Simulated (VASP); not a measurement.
Level of theory: PBE GGA, VASP's PBE PAW potentials (set 64) (plane waves; VASP).

The 16-atom cell is a 2×2×2 supercell of diamond's primitive cell, a model of a Si–Ge alloy. It folds the X and L points onto Γ, so band edges at k = 0 don't show that the gap is direct.

VASP input:

### INCAR
```
SYSTEM = Ge12Si4
PREC = Accurate
ENCUT = 400
EDIFF = 1E-6
NELM = 100
ALGO = Normal
LREAL = Auto
LASPH = .TRUE.
ISMEAR = 0
SIGMA = 0.05
GGA = PE
LMAXMIX = 4
LWAVE = .FALSE.
LCHARG = .FALSE.
IBRION = 2
ISIF = 3
NSW = 60
EDIFFG = -0.02
```

File POSCAR:
```
Ge12Si4
1
   -0.0000000000     5.6641751874     5.6641751874
    5.6643931591    -0.0001353452     5.6643105326
    5.6643931591     5.6643105326    -0.0001353452
Si Ge
4 12
Direct
  0.0000085401   0.9999914599   0.9999914599
  0.1292225273   0.6236557813   0.6236557813
  0.4970562607   0.5029437393   0.5029437393
  0.6234659102   0.6236557813   0.6236557813
  0.1235755397   0.1233902378   0.1233902378
  0.0014617379   0.9954739952   0.5015790817
  0.1235052009   0.1233205942   0.6296690040
  0.0014617379   0.5015790817   0.9954739952
  0.1235052009   0.6296690040   0.1233205942
  0.9969872637   0.5030127363   0.5030127363
  0.5000251955   0.9999748045   0.9999748045
  0.6296439847   0.1233902378   0.1233902378
  0.5014851852   0.9954739952   0.5015790817
  0.6235552650   0.1292286227   0.6236608473
  0.5014851852   0.5015790817   0.9954739952
  0.6235552650   0.6236608473   0.1292286227
```

**KPOINTS**
```
Automatic mesh
0
Gamma
3 3 3
0 0 0
```

POTCAR, in this order: Si Ge_d (PBE.64 set). Program: vasp_std.

Output

File OUTCAR:
```
 ion  position               nearest neighbor table
   1  0.000  1.000  1.000-   7 2.42   9 2.42  12 2.42   5 2.42
   2  0.129  0.624  0.624-   3 2.41   6 2.43   8 2.43  10 2.44
   3  0.497  0.503  0.503-   2 2.41   4 2.41  14 2.44  16 2.44
   4  0.623  0.624  0.624-   3 2.41  15 2.43  13 2.43  10 2.44
   5  0.124  0.123  0.123-   1 2.42  11 2.46   8 2.47   6 2.47
   6  0.001  0.995  0.502-   2 2.43  14 2.47   7 2.47   5 2.47
   7  0.124  0.123  0.630-   1 2.42   6 2.47  13 2.47  10 2.48
   8  0.001  0.502  0.995-   2 2.43  16 2.47   9 2.47   5 2.47
   9  0.124  0.630  0.123-   1 2.42   8 2.47  15 2.47  10 2.48
  10  0.997  0.503  0.503-   4 2.44   2 2.44   7 2.48   9 2.48
  11  0.500  1.000  1.000-  14 2.46  16 2.46   5 2.46  12 2.46
  12  0.630  0.123  0.123-   1 2.42  11 2.46  13 2.47  15 2.47
  13  0.501  0.995  0.502-   4 2.43  14 2.47   7 2.47  12 2.47
  14  0.624  0.129  0.624-   3 2.44  11 2.46   6 2.47  13 2.47
  15  0.501  0.502  0.995-   4 2.43  16 2.47   9 2.47  12 2.47
  16  0.624  0.624  0.129-   3 2.44  11 2.46   8 2.47  15 2.47
  LATTYP: Found a body centered orthorhombic cell.
 ALAT       =     8.0103533697
 B/A-ratio  =     1.0000477899
 C/A-ratio  =     1.4142679849
 Subroutine PRICEL returns:
 Original cell was already a primitive cell.
 Subroutine GETGRP returns: Found  4 space group operations
The static configuration has the point symmetry C_2v.
The dynamic configuration has the point symmetry C_2v.
 Subroutine INISYM returns: Found  4 space group operations
 Subroutine IBZKPT returns following result:
 Found      8 irreducible k-points:

 Following reciprocal coordinates:
            Coordinates               Weight
  0.000000  0.000000  0.000000      1.000000
  0.333333 -0.000000 -0.000000      4.000000
  0.000000  0.333333  0.000000      4.000000
  0.333333  0.333333 -0.000000      4.000000
 -0.333333  0.333333  0.000000      8.000000
  0.000000  0.333333  0.333333      2.000000
 -0.333333  0.333333  0.333333      2.000000
  0.000000 -0.333333  0.333333      2.000000
   k-points           NKPTS =      8   k-points in BZ     NKDIM =      8   number of bands    NBANDS=    110
   number of dos      NEDOS =    301   number of ions     NIONS =     16
   total plane-waves  NPLWV = 157464
   dimension x,y,z NGX =    54 NGY =   54 NGZ =   54
   dimension x,y,z NGXF=   108 NGYF=  108 NGZF=  108
   ions per type =               4  12
   PREC   = accura    normal or accurate (medium, high low for compatibility)
   ISTART =      0    job   : 0-new  1-cont  2-samecut
   ICHARG =      2    charge: 1-file 2-atom 10-const
   ISPIN  =      1    spin polarized calculation?
   LNONCOLLINEAR =      F non collinear calculations
   LSORBIT =      F    spin-orbit coupling
   INIWAV =      1    electr: 0-lowe 1-rand  2-diag
   ENCUT  =  400.0 eV  29.40 Ry    5.42 a.u.  13.06 13.06 13.06*2*pi/ulx,y,z
   NELM   =    100;   NELMIN=  2; NELMDL= -5     # of ELM steps
   EDIFF  = 0.1E-05   stopping-criterion for ELM
   LREAL  =      T    real-space projection
   NLSPLINE    = F    spline interpolate recip. space projectors
   LMAXMIX     =    4 max onsite mixed and CHGCAR
   VOSKOWN=      0    Vosko Wilk Nusair interpolation
   EDIFFG = -.2E-01   stopping-criterion for IOM
   NSW    =     60    number of steps for IOM
   NBLOCK =      1;   KBLOCK =     60    inner block; outer block
   IBRION =      2    ionic relax: 0-MD 1-quasi-New 2-CG
   NFREE  =      1    steps in history (QN), initial steepest desc. (CG)
   ISIF   =      3    stress and relaxation
   ISYM   =      2    0-nonsym 1-usesym 2-fastsym
   TEIN   =    0.0    initial temperature
   TEBEG  =    0.0;   TEEND  =   0.0 temperature during run
   SMASS  =  -3.00    Nose mass-parameter (am)
   PSTRESS=    0.0 pullay stress
   NELECT =     184.0000    total number of electrons
   EFERMI =   0.00;   METHOD = LEGACY
   ISMEAR =     0;   SIGMA  =   0.05  broadening in eV -4-tet -1-fermi 0-gaus
   IALGO  =     38    algorithm
...
```

**OSZICAR**
```
       N       E                     dE             d eps       ncg     rms          rms(c)
DAV:   1     0.244699250944E+04    0.24470E+04   -0.67465E+04  2066   0.367E+03
DAV:   2     0.435787673801E+03   -0.20112E+04   -0.19491E+04  1760   0.100E+03
DAV:   3    -0.235333129571E+02   -0.45932E+03   -0.43916E+03  1874   0.249E+02
DAV:   4    -0.740178023671E+02   -0.50484E+02   -0.49304E+02  2056   0.899E+01
DAV:   5    -0.761025783539E+02   -0.20848E+01   -0.20655E+01  2020   0.199E+01    0.101E+01
DAV:   6    -0.756379316195E+02    0.46465E+00   -0.88367E-01  2488   0.436E+00    0.588E+00
DAV:   7    -0.753654430605E+02    0.27249E+00   -0.55712E-01  1958   0.518E+00    0.504E-01
DAV:   8    -0.753778647378E+02   -0.12422E-01   -0.75997E-02  2040   0.555E+00    0.334E-01
DAV:   9    -0.753823057151E+02   -0.44410E-02   -0.16503E-02  2700   0.150E+00    0.185E-01
DAV:  10    -0.753838995926E+02   -0.15939E-02   -0.41011E-03  1880   0.485E-01    0.727E-02
DAV:  11    -0.753843655117E+02   -0.46592E-03   -0.94013E-04  1876   0.542E-01    0.281E-02
DAV:  12    -0.753844035806E+02   -0.38069E-04   -0.12767E-04  2112   0.296E-01    0.136E-02
DAV:  13    -0.753844170910E+02   -0.13510E-04   -0.61873E-05  2794   0.932E-02    0.349E-03
DAV:  14    -0.753844237956E+02   -0.67046E-05   -0.62193E-05  1928   0.750E-02    0.330E-03
DAV:  15    -0.753844240711E+02   -0.27554E-06   -0.51734E-06  1530   0.522E-02
   1 F= -.75384424E+02 E0= -.75384395E+02  d E =-.753844E+02
       N       E                     dE             d eps       ncg     rms          rms(c)
DAV:   1    -0.753917399529E+02   -0.73162E-02   -0.34750E-01  2768   0.331E+00    0.498E-01
DAV:   2    -0.753870692132E+02    0.46707E-02   -0.13843E-02  2280   0.852E-01    0.255E-01
DAV:   3    -0.753853487832E+02    0.17204E-02   -0.35329E-03  2296   0.449E-01    0.634E-02
DAV:   4    -0.753852687698E+02    0.80013E-04   -0.47255E-04  1844   0.405E-01    0.370E-02
DAV:   5    -0.753852369052E+02    0.31865E-04   -0.10272E-04  2272   0.227E-01    0.143E-02
DAV:   6    -0.753852382700E+02   -0.13648E-05   -0.66812E-05  1916   0.111E-01    0.502E-03
DAV:   7    -0.753852389903E+02   -0.72024E-06   -0.16747E-05  1600   0.632E-02    0.293E-03
DAV:   8    -0.753852387800E+02    0.21026E-06   -0.29753E-06  1268   0.296E-02
   2 F= -.75385239E+02 E0= -.75385197E+02  d E =-.814709E-03
       N       E                     dE             d eps       ncg     rms          rms(c)
DAV:   1    -0.753855884107E+02   -0.34942E-03   -0.19691E-02  2768   0.784E-01    0.118E-01
DAV:   2    -0.753853278465E+02    0.26056E-03   -0.78370E-04  2288   0.201E-01    0.606E-02
DAV:   3    -0.753852287358E+02    0.99111E-04   -0.18847E-04  2296   0.103E-01    0.151E-02
DAV:   4    -0.753852225546E+02    0.61811E-05   -0.29812E-05  1838   0.986E-02    0.877E-03
DAV:   5    -0.753852190458E+02    0.35088E-05   -0.59054E-06  1584   0.671E-02    0.335E-03
DAV:   6    -0.753852185143E+02    0.53156E-06   -0.49999E-06  1512   0.244E-02
   3 F= -.75385219E+02 E0= -.75385173E+02  d E =-.794443E-03
```

File OUTCAR:
```
------------------------ aborting loop because EDIFF is reached ----------------------------------------
  FORCE on cell =-STRESS in cart. coord.  units (eV):
  Direction    XX          YY          ZZ          XY          YZ          ZX
  --------------------------------------------------------------------------------------
  Total       -0.1268280     -0.1211377     -0.1211377     -0.0000000     -0.0367308      0.0000000
  in kB       -0.5576887     -0.5326672     -0.5326672     -0.0000000     -0.1615128      0.0000000
  external PRESSURE =      -0.5410077 kB  Pullay stress =       0.0000000 kB
  volume of cell :      364.36
      direct lattice vectors                 reciprocal lattice vectors
     0.000000000  5.669018522  5.669018522    -0.088199795  0.088198689  0.088198689
     5.668947398  0.000093815  5.668924706     0.088199795 -0.088201608  0.088201608
     5.668947398  5.668924706  0.000093815     0.088199795  0.088201608 -0.088201608
 POSITION                                       TOTAL-FORCE (eV/Angst)
 -----------------------------------------------------------------------------------
     11.33717      5.66902      5.66902        -0.001598     -0.000000     -0.000000
      7.06994      4.26886      4.26886        -0.006700      0.001439      0.001439
      5.70473      5.66902      5.66902         0.014464      0.000000      0.000000
      7.06994      7.06918      7.06918        -0.006700     -0.001439     -0.001439
      1.39808      1.39857      1.39857        -0.003610     -0.003021     -0.003021
      8.48523      2.85379      5.64968        -0.000231      0.005002     -0.007169
      4.27007      4.27076      1.39826         0.000523      0.002266     -0.002266
      8.48523      5.64968      2.85379        -0.000231     -0.007169      0.005002
      4.27007      1.39826      4.27076         0.000523     -0.002266      0.002266
      5.70612      8.50353      8.50353         0.010836      0.000000      0.000000
     11.33684      8.50353      8.50353        -0.001949     -0.000000     -0.000000
      1.39808      4.27045      4.27045        -0.003610      0.003021      0.003021
      8.48523      5.68836      8.48425        -0.000231      0.007169     -0.005002
      4.26955      7.06869      4.26935        -0.000627     -0.004335      0.004335
      8.48523      8.48425      5.68836        -0.000231     -0.005002      0.007169
      4.26955      4.26935      7.06869        -0.000627      0.004335     -0.004335
 -----------------------------------------------------------------------------------
    total drift:                               -0.002883      0.000001      0.000005
  FREE ENERGIE OF THE ION-ELECTRON SYSTEM (eV)
  ---------------------------------------------------
  free  energy   TOTEN  =       -75.3852185143 eV

  energy  without entropy=      -75.3851281932  energy(sigma->0) =      -75.38517335

 reached required accuracy - stopping structural energy minimisation
```
(Selected blocks of OUTCAR.)

File CONTCAR:
```
Ge12Si4
   1.00000000000000
     0.0000000000000000    5.6690185216110578    5.6690185216110578
     5.6689473980831426    0.0000938153061125    5.6689247063049466
     5.6689473980831426    5.6689247063049466    0.0000938153061125
  Si              Ge
     4    12
Direct
     0.0000637032672426    0.9999362967327574    0.9999362967327574
     0.1294478079495583    0.6235673205111523    0.6235673205111523
     0.4968440497963215    0.5031559502036786    0.5031559502036786
     0.6234175511281390    0.6235673205111523    0.6235673205111523
     0.1233935229364024    0.1233100620109747    0.1233100620109747
     0.0015991335799775    0.9949971323212521    0.5017935143058877
     0.1233805494246748    0.1232599632537683    0.6299789378968821
     0.0015991335799775    0.5017935143058877    0.9949971323212521
     0.1233805494246748    0.6299789378968821    0.1232599632537683
     0.9967212526019278    0.5032787473980722    0.5032787473980722
     0.5000933998184370    0.9999066001815630    0.9999066001815630
     0.6299863530416552    0.1233100620109747    0.1233100620109747
     0.5016102197928829    0.9949971323212521    0.5017935143058877
     0.6234262768826185    0.1296672155504534    0.6234802306843096
     0.5016102197928829    0.5017935143058877    0.9949971323212521
     0.6234262768826185    0.6234802306843096    0.1296672155504534
```

**OUTCAR**
```
 val. band max:        4.8584905764   @ k =   0.0000   0.0000   0.0000

 cond. band min:       5.0382174203   @ k =   0.0000   0.0000   0.0000


 Fermi energy:         4.9483074507

 k-point     1 :       0.0000    0.0000    0.0000
  band No.  band energies     occupation
      1     -19.8037      2.00000
      2     -19.7975      2.00000
      3     -19.7952      2.00000
      4     -19.7952      2.00000
      5     -19.7921      2.00000
      6     -19.7878      2.00000
      7     -19.7873      2.00000
      8     -19.7740      2.00000
      9     -19.7712      2.00000
     10     -19.7602      2.00000
     11     -19.7506      2.00000
     12     -19.7413      2.00000
     13     -19.7408      2.00000
     14     -19.7373      2.00000
     15     -19.7276      2.00000
     16     -19.7258      2.00000
     17     -19.7109      2.00000
     18     -19.7065      2.00000
     19     -19.7047      2.00000
     20     -19.7004      2.00000
     21     -19.6996      2.00000
     22     -19.6920      2.00000
     23     -19.6835      2.00000
     24     -19.6782      2.00000
     25     -19.6753      2.00000
     26     -19.6694      2.00000
     27     -19.6605      2.00000
     28     -19.6545      2.00000
     29     -19.6508      2.00000
     30     -19.6348      2.00000
     31     -19.6298      2.00000
     32     -19.6255      2.00000
     33     -19.6220      2.00000
     34     -19.6209      2.00000
     35     -19.6202      2.00000
     36     -19.6070      2.00000
     37     -19.5995      2.00000
     38     -19.5980      2.00000
     39     -19.5905      2.00000
     40     -19.5897      2.00000
     41     -19.5786      2.00000
     42     -19.5745      2.00000
     43     -19.5730      2.00000
     44     -19.5722      2.00000
     45     -19.5660      2.00000
     46     -19.5629      2.00000
     47     -19.5618      2.00000
     48     -19.5544      2.00000
     49     -19.5472      2.00000
     50     -19.5429      2.00000
     51     -19.5398      2.00000
...
```
